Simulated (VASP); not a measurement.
# Li3Y (Cmmm) in VASP: single point with PBEsol

Aim: the single point of Li3Y with PBEsol.

Program: VASP 6.6.1. These are calculated values, not measurements. Logs are shortened: lines on timing, memory, paths and dates and some standing lists are left out, and cuts for length are marked.

## Step 1: The cell of the first run

It takes space group Cmmm (No. 65, orthorhombic). Conventional cell: a = 6.460 Å, b = 9.136 Å, c = 3.230 Å, α = 90.00°, β = 90.00°, γ = 90.00°. Within 4.2 Å of Y (site symmetry mmm) lie 2 Y at 3.23 Å and 10 Li at 3.23 Å. Within 4.2 Å of Li (site symmetry mmm) lie 2 Y at 3.23 Å and 10 Li at 3.23 Å. Li (site symmetry 2/m) has 4 Y at 3.23 Å and 8 Li at 3.23 Å within 4.2 Å.

## Step 2: Single point, PBEsol

INCAR reads:

```
PREC = Accurate
ENCUT = 750
EDIFF = 1E-6
ISMEAR = -1
SIGMA = 0.1
LREAL = False
LASPH = True
NELM = 120
ALGO = Normal
ISIF = 2
LWAVE = False
LCHARG = True
GGA = PS
LELF = True
LVHAR = True
NBANDS = 30
GGA_COMPAT = False
```

KPOINTS reads:

```
regular mesh
0
Gamma
  4 4 4
```

POSCAR reads:

```
Li3Y
1.0
    0.0000000000      4.5680927512      4.5680927512
    4.5680927512      0.0000000000      4.5680927512
    4.5680927512      4.5680927512      0.0000000000
Y Li
2 6
Direct
    0.0000000000      0.0000000000      0.0000000000
    0.5000000000      0.5000000000      0.0000000000
    0.0000000000      0.0000000000      0.5000000000
    0.0000000000      0.5000000000      0.0000000000
    0.0000000000      0.5000000000      0.5000000000
    0.5000000000      0.0000000000      0.0000000000
    0.5000000000      0.0000000000      0.5000000000
    0.5000000000      0.5000000000      0.5000000000
```

Potentials or basis: VASP PAW PBE potentials, release 64 (Y_sv, Li_sv).

Started as:

```sh
cat potpaw_PBE.64/Y_sv/POTCAR potpaw_PBE.64/Li_sv/POTCAR > POTCAR
mpirun -np 1 vasp_std > vasp.out
```

OUTCAR:

```text
PREC = Accurate
   ENCUT = 750
   EDIFF = 1E-6
   ISMEAR = -1
   LREAL = False
   LASPH = True
   NELM = 120
   ISIF = 2
   GGA = PS

 ion  position               nearest neighbor table
   1  0.000  0.000  0.000-   3 3.23   4 3.23   6 3.23   3 3.23   5 3.23   7 3.23   2 3.23   4 3.23
                             5 3.23   2 3.23   6 3.23   7 3.23
   2  0.500  0.500  0.000-   4 3.23   6 3.23   8 3.23   5 3.23   7 3.23   8 3.23   1 3.23   6 3.23
                             7 3.23   1 3.23   4 3.23   5 3.23
   3  0.000  0.000  0.500-   1 3.23   1 3.23
   4  0.000  0.500  0.000-   1 3.23   2 3.23   1 3.23   2 3.23
   5  0.000  0.500  0.500-   1 3.23   2 3.23   1 3.23   2 3.23
   6  0.500  0.000  0.000-   1 3.23   2 3.23   2 3.23   1 3.23
   7  0.500  0.000  0.500-   1 3.23   2 3.23   2 3.23   1 3.23
   8  0.500  0.500  0.500-   2 3.23   2 3.23

  LATTYP: Found a face centered cubic cell.
 ALAT       =     9.1361855024

  Lattice vectors:

 A1 = (   0.0000000000,   4.5680927512,   4.5680927512)
 A2 = (   4.5680927512,   0.0000000000,   4.5680927512)
 A3 = (   4.5680927512,   4.5680927512,   0.0000000000)

Analysis of symmetry for initial positions (statically):
=====================================================================
 Subroutine PRICEL returns following result:

  LATTYP: Found a base centered orthorhombic cell.
 ALAT       =     6.4602587229
 B/A-ratio  =     1.4142135624
 C/A-ratio  =     0.5000000000

  Lattice vectors:

 A1 = (  -2.2840463756,  -2.2840463756,  -4.5680927512)
 A2 = (  -2.2840463756,  -2.2840463756,   4.5680927512)
 A3 = (  -2.2840463756,   2.2840463756,   0.0000000000)

   2 primitive cells build up your supercell.

 Routine SETGRP: Setting up the symmetry group for a
 face centered cubic supercell.

 Subroutine GETGRP returns: Found  8 space group operations
 (whereof  8 operations were pure point group operations)
 out of a pool of 48 trial point group operations.

The static configuration has the point symmetry D_2h.

Analysis of symmetry for dynamics (positions and initial velocities):
=====================================================================
 Subroutine PRICEL returns following result:

  LATTYP: Found a base centered orthorhombic cell.
 ALAT       =     6.4602587229
 B/A-ratio  =     1.4142135624
 C/A-ratio  =     0.5000000000

  Lattice vectors:

 A1 = (  -2.2840463756,  -2.2840463756,  -4.5680927512)
 A2 = (  -2.2840463756,  -2.2840463756,   4.5680927512)
 A3 = (  -2.2840463756,   2.2840463756,   0.0000000000)

   2 primitive cells build up your supercell.

 Routine SETGRP: Setting up the symmetry group for a
 face centered cubic supercell.

 Subroutine GETGRP returns: Found  8 space group operations
 (whereof  8 operations were pure point group operations)
 out of a pool of 48 trial point group operations.

The dynamic configuration has the point symmetry D_2h.

 Subroutine INISYM returns: Found  8 space group operations
 (whereof  8 operations are pure point group operations),
 and found     2 'primitive' translations

----------------------------------------------------------------------------------------

                                     Primitive cell

  volume of cell :      95.3245

  direct lattice vectors                    reciprocal lattice vectors
    -2.284046376 -2.284046376 -4.568092751    -0.109454870 -0.109454870 -0.109454870
    -2.284046376 -2.284046376  4.568092751    -0.109454870 -0.109454870  0.109454870
    -2.284046376  2.284046376  0.000000000    -0.218909741  0.218909741  0.000000000

  length of vectors
     5.594748169  5.594748169  3.230129361     0.189581397  0.189581397  0.309585124

  position of ions in fractional coordinates (direct lattice)
     0.000000000  0.000000000  0.000000000
     0.500000000  0.500000000  0.000000000
     0.500000000  0.000000000  0.500000000
     1.000000000  0.500000000  0.500000000

  ion indices of the primitive-cell ions
   primitive index   ion index
                 1           1
                 2           3
                 3           4
                 4           5

----------------------------------------------------------------------------------------

 KPOINTS: regular mesh

Automatic generation of k-mesh.
 Grid dimensions read from file:
 generate k-points for:    4    4    4

 Generating k-lattice:

  Cartesian coordinates                     Fractional coordinates (reciprocal lattice)
    -0.027363718  0.027363718  0.027363718     0.250000000  0.000000000  0.000000000
     0.027363718 -0.027363718  0.027363718     0.000000000  0.250000000  0.000000000
     0.027363718  0.027363718 -0.027363718     0.000000000  0.000000000  0.250000000

  Length of vectors
     0.047395349  0.047395349  0.047395349

  Shift w.r.t. Gamma in fractional coordinates (k-lattice)
     0.000000000  0.000000000  0.000000000

 Subroutine IBZKPT returns following result:
 ===========================================

 Found     18 irreducible k-points:

 Following reciprocal coordinates:
            Coordinates               Weight
  0.000000  0.000000  0.000000      1.000000
  0.250000  0.000000  0.000000      4.000000
  0.000000  0.000000  0.250000      4.000000
  0.500000  0.000000  0.000000      2.000000
  0.000000  0.000000  0.500000      2.000000
  0.250000  0.250000  0.000000      2.000000
[... 10 lines left out ...]
 -0.250000  0.500000  0.250000      4.000000
  0.250000 -0.250000  0.500000      2.000000
   k-points           NKPTS =     18   k-points in BZ     NKDIM =     18   number of bands    NBANDS=     30
   number of dos      NEDOS =    301   number of ions     NIONS =      8
   total plane-waves  NPLWV = 216000
   dimension x,y,z NGX =    60 NGY =   60 NGZ =   60
   dimension x,y,z NGXF=   120 NGYF=  120 NGZF=  120
   ions per type =               2   6
   NGX,Y,Z   is equivalent  to a cutoff of  15.44, 15.44, 15.44 a.u.
   NGXF,Y,Z  is equivalent  to a cutoff of  30.88, 30.88, 30.88 a.u.
 SYSTEM =  unknown system
   PREC   = accura    normal or accurate (medium, high low for compatibility)
   ISTART =      0    job   : 0-new  1-cont  2-samecut
   ICHARG =      2    charge: 1-file 2-atom 10-const
   ISPIN  =      1    spin polarized calculation?
   LNONCOLLINEAR =      F non collinear calculations
   LSORBIT =      F    spin-orbit coupling
   LASPH  =      T    aspherical Exc in radial PAW
   ENCUT  =  750.0 eV  55.12 Ry    7.42 a.u.  14.43 14.43 14.43*2*pi/ulx,y,z
   NELM   =    120;   NELMIN=  2; NELMDL= -5     # of ELM steps
   EDIFF  = 0.1E-05   stopping-criterion for ELM
   LREAL  =      F    real-space projection
   EDIFFG = 0.1E-04   stopping-criterion for IOM
   NSW    =      0    number of steps for IOM
   IBRION =     -1    ionic relax: 0-MD 1-quasi-New 2-CG
   NFREE  =      0    steps in history (QN), initial steepest desc. (CG)
   ISIF   =      2    stress and relaxation
   ISYM   =      2    0-nonsym 1-usesym 2-fastsym
   POTIM  = 0.5000    time-step for ionic-motion
   TEBEG  =    0.0;   TEEND  =   0.0 temperature during run
   PSTRESS=    0.0 pullay stress
   NELECT =      40.0000    total number of electrons
   NUPDOWN=      -1.0000    fix difference up-down
   EMIN   =  10.00;   EMAX   =-10.00  energy-range for DOS
   EFERMI =   0.00;   METHOD = LEGACY
   ISMEAR =    -1;   SIGMA  =   0.10  broadening in eV -4-tet -1-fermi 0-gaus
   EFERMI_NEDOS =   21; number of points for ismear=-14 and -15
   IALGO  =     38    algorithm
   IMIX   =      4    mixing-type and parameters
     AMIX     =   0.40;   BMIX     =  1.00
     AMIX_MAG =   1.60;   BMIX_MAG =  1.00
  volume/ion in A,a.u.               =      23.83       160.82
  Fermi-wavevector in a.u.,A,eV,Ry     =   0.972784  1.838296 12.875321  0.946309
  Thomas-Fermi vector in A             =   2.103111
   LORBIT       =      0    0 simple, 1 ext, 2 COOP (PROOUT), +10 PAW based schemes
   GGA     = PS    functional components
   LHFCALC =     F    Hartree Fock is set to
   AEXX    =    0.0000 exact exchange contribution
   IVDW    =     0    specifies the selected vdW correction
   LEPSILON=     F    determine dielectric tensor
   LRPA    =     F    only Hartree local field effects (RPA)
 non-spin polarized calculation
  energy-cutoff  :      750.00
  volume of cell :      190.65
 maximum number of plane-waves:      8922
 NGX is ok and might be reduce to    60
   NGX = 29   NGY = 29   NGZ = 29

 number of electron      40.0000008 magnetization

 Free energy of the ion-electron system (eV)
  ---------------------------------------------------
  ext. energy  EPLUGINS =         0.00000000
  ---------------------------------------------------
  free energy    TOTEN  =       -24.05097012 eV

  energy without entropy =      -23.86525835  energy(sigma->0) =      -23.95811424

 E-fermi :   1.2523     XC(G=0):  -7.8436

 val. band max:        1.2010755299   @ k =   0.2500   0.2500  -0.2500
 cond. band min:       1.3162138211   @ k =   0.2500  -0.2500   0.5000
 fundamental gap:      0.1151382912
 Fermi energy:         1.2522684432

 k-point     1 :       0.0000    0.0000    0.0000
  band No.  band energies     occupation
      1     -44.5993      2.00000
      2     -44.5959      2.00000
      3     -44.1923      2.00000
      4     -44.1886      2.00000
      5     -44.1886      2.00000
      6     -44.1852      2.00000
[... 22 lines left out ...]
     29       3.2097      0.00000
     30       3.5974      0.00000

 k-point     2 :       0.2500    0.0000    0.0000
  band No.  band energies     occupation
      1     -44.5988      2.00000
      2     -44.5964      2.00000
      3     -44.1917      2.00000
      4     -44.1891      2.00000
      5     -44.1881      2.00000
      6     -44.1857      2.00000
[... 22 lines left out ...]
     29       3.7819      0.00000
     30       4.1368      0.00000

 k-point     3 :       0.0000    0.0000    0.2500
  band No.  band energies     occupation
      1     -44.5992      2.00000
      2     -44.5959      2.00000
      3     -44.1917      2.00000
      4     -44.1891      2.00000
      5     -44.1881      2.00000
      6     -44.1857      2.00000
[... 22 lines left out ...]
     29       3.6095      0.00000
     30       4.6982      0.00000

 k-point     4 :       0.5000    0.0000    0.0000
  band No.  band energies     occupation
      1     -44.5976      2.00000
      2     -44.5976      2.00000
      3     -44.1904      2.00000
      4     -44.1904      2.00000
      5     -44.1869      2.00000
      6     -44.1869      2.00000
[... 22 lines left out ...]
     29       4.3121      0.00000
     30       4.3393      0.00000

 k-point     5 :       0.0000    0.0000    0.5000
  band No.  band energies     occupation
      1     -44.5992      2.00000
      2     -44.5959      2.00000
      3     -44.1905      2.00000
      4     -44.1904      2.00000
      5     -44.1869      2.00000
      6     -44.1869      2.00000
[... 22 lines left out ...]
     29       4.8929      0.00000
     30       5.2546      0.00000
[... 328 lines left out ...]
     29       5.1371      0.00000
     30       5.3466      0.00000

 k-point    16 :       0.0000    0.5000    0.5000
  band No.  band energies     occupation
      1     -44.5976      2.00000
      2     -44.5976      2.00000
      3     -44.1887      2.00000
      4     -44.1887      2.00000
      5     -44.1886      2.00000
      6     -44.1886      2.00000
[... 22 lines left out ...]
     29       4.2354      0.00000
     30       4.2354      0.00000

 k-point    17 :      -0.2500    0.5000    0.2500
  band No.  band energies     occupation
      1     -44.5987      2.00000
      2     -44.5964      2.00000
      3     -44.1911      2.00000
      4     -44.1887      2.00000
      5     -44.1886      2.00000
      6     -44.1861      2.00000
[... 22 lines left out ...]
     29       4.3838      0.00000
     30       4.5818      0.00000

 k-point    18 :       0.2500   -0.2500    0.5000
  band No.  band energies     occupation
      1     -44.5976      2.00000
      2     -44.5976      2.00000
      3     -44.1887      2.00000
      4     -44.1887      2.00000
      5     -44.1886      2.00000
      6     -44.1886      2.00000
[... 22 lines left out ...]
     29       4.5591      0.00000
     30       4.5591      0.00000

------------------------ aborting loop because EDIFF is reached ----------------------------------------

  FORCE on cell =-STRESS in cart. coord.  units (eV):
  Direction    XX          YY          ZZ          XY          YZ          ZX
  --------------------------------------------------------------------------------------
  -------------------------------------------------------------------------------------
  Total        0.0901652      0.0901652     -0.5975594      0.7262599      0.0000000      0.0000000
  in kB        0.7577309      0.7577309     -5.0217712      6.1033452      0.0000000      0.0000000
  external PRESSURE =      -1.1687698 kB  Pullay stress =       0.0000000 kB

 VOLUME and BASIS-vectors are now :
 -----------------------------------------------------------------------------
  energy-cutoff  :      750.00
  volume of cell :      190.65
      direct lattice vectors                 reciprocal lattice vectors
     0.000000000  4.568092751  4.568092751    -0.109454870  0.109454870  0.109454870
     4.568092751  0.000000000  4.568092751     0.109454870 -0.109454870  0.109454870
     4.568092751  4.568092751  0.000000000     0.109454870  0.109454870 -0.109454870

 POSITION                                       TOTAL-FORCE (eV/Angst)
 -----------------------------------------------------------------------------------
      0.00000      0.00000      0.00000        -0.000000     -0.000000     -0.000000
      2.28405      2.28405      4.56809         0.000000      0.000000      0.000000
      2.28405      2.28405      0.00000        -0.000000      0.000000      0.000000
      2.28405      0.00000      2.28405        -0.000000     -0.000000     -0.000000
      4.56809      2.28405      2.28405         0.000000     -0.000000     -0.000000
      0.00000      2.28405      2.28405        -0.000000     -0.000000     -0.000000
      2.28405      4.56809      2.28405        -0.000000     -0.000000     -0.000000
      4.56809      4.56809      4.56809        -0.000000      0.000000      0.000000
 -----------------------------------------------------------------------------------
    total drift:                               -0.000000     -0.000000      0.000000

  FREE ENERGIE OF THE ION-ELECTRON SYSTEM (eV)
  ---------------------------------------------------
  free  energy   TOTEN  =       -24.0509701212 eV

  energy  without entropy=      -23.8652583543  energy(sigma->0) =      -23.95811424
```

Wall time 2.3 min (1 thread of AMD EPYC 9R45 (Zen 5), shared host); peak memory 0.55 GiB.

Results:

```yaml
Free_energy: -24.0510 eV
Pressure: -0.1 GPa
Band_gap_on_the_k_mesh: zero (bands 20 and 21 overlap by 0.48 eV)
```

Caveat: the PAW data sets were made with another functional, which shifts forces and pressure a little.

The gap in the log of VASP goes by the Fermi energy; the results here count the filled bands.